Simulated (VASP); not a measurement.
**A VASP 6.6.1 single-point calculation on ZrPbO3**

INCAR

```
NSW = 0
EDIFF = 1E-7
SIGMA = 0.05
LWAVE = .FALSE.
LASPH = .TRUE.
LCHARG = .FALSE.
GGA = PE
LREAL = .FALSE.
NELM = 70
ISIF = 2
IBRION = -1
ENCUT = 520
PREC = Accurate
NBANDS = 30
ISMEAR = -4
```

KPOINTS

```
KPOINTS created by Atomic Simulation Environment
0
Gamma
8 8 8
0 0 0
```

POSCAR

```
Pb Zr O
 1.0000000000000000
     4.2427218677000003    0.0000000000000000    0.0000000000000000
     0.0000000000000000    4.2427218677000003    0.0000000000000000
     0.0000000000000000    0.0000000000000000    4.2427218677000003
 Pb  Zr  O
   1   1   3
Cartesian
  0.0000000000000000  0.0000000000000000  0.0000000000000000
  2.1213609338500001  2.1213609338500001  2.1213609338500001
  2.1213609338500001  2.1213609338500001  0.0000000000000000
  2.1213609338500001  0.0000000000000000  2.1213609338500001
  0.0000000000000000  2.1213609338500001  2.1213609338500001
```

The recommended PBE PAW datasets give the neutral cell 44 valence electrons.

Command

```
mpirun -np 1 vasp_std
```

How does this run end, and what does it give?

It converged. Results: gap between bands v and c on the k mesh 2.21 eV; least direct gap on the k mesh 2.41 eV; pressure -5.6 GPa. Band v is the last that the valence electrons fill when counted band by band, and c is the next.

OSZICAR

```
N       E                     dE             d eps       ncg     rms          rms(c)
DAV:   1     0.522009737852E+03    0.52201E+03   -0.22484E+04  2108   0.163E+03
DAV:   2     0.154450741993E+02   -0.50656E+03   -0.47374E+03  2314   0.466E+02
DAV:   3    -0.443910825500E+02   -0.59836E+02   -0.58531E+02  2940   0.164E+02
DAV:   4    -0.478427839208E+02   -0.34517E+01   -0.34445E+01  3452   0.314E+01
DAV:   5    -0.479506518238E+02   -0.10787E+00   -0.10784E+00  2924   0.458E+00    0.267E+01
DAV:   6    -0.394924280213E+02    0.84582E+01   -0.42979E+01  2704   0.403E+01    0.995E+00
DAV:   7    -0.392276633985E+02    0.26476E+00   -0.34545E+00  2806   0.115E+01    0.822E+00
DAV:   8    -0.391746875546E+02    0.52976E-01   -0.75941E-01  2670   0.886E+00    0.425E+00
DAV:   9    -0.391453910143E+02    0.29297E-01   -0.13219E-01  2962   0.281E+00    0.471E-01
DAV:  10    -0.391483730506E+02   -0.29820E-02   -0.19948E-02  2634   0.150E+00    0.976E-01
DAV:  11    -0.391464478666E+02    0.19252E-02   -0.58938E-03  2570   0.955E-01    0.407E-02
DAV:  12    -0.391465015961E+02   -0.53730E-04   -0.35195E-04  2950   0.116E-01    0.368E-02
DAV:  13    -0.391465098771E+02   -0.82810E-05   -0.27066E-05  2842   0.478E-02    0.384E-03
DAV:  14    -0.391465094224E+02    0.45468E-06   -0.27158E-06  2848   0.974E-03    0.138E-03
DAV:  15    -0.391465093593E+02    0.63140E-07   -0.19153E-07  2210   0.474E-03
   1 F= -.39146509E+02 E0= -.39146509E+02  d E =0.000000E+00
```

On sound settings PBE gives a gap of 2.21 eV on its mesh and a pressure of -5.6 GPa for the intended cell.

Cost: the VASP run behind this (5 atoms in its input) took 80 s of wall time on one MPI rank of Intel Xeon Platinum 8488C. The host was shared with other jobs.
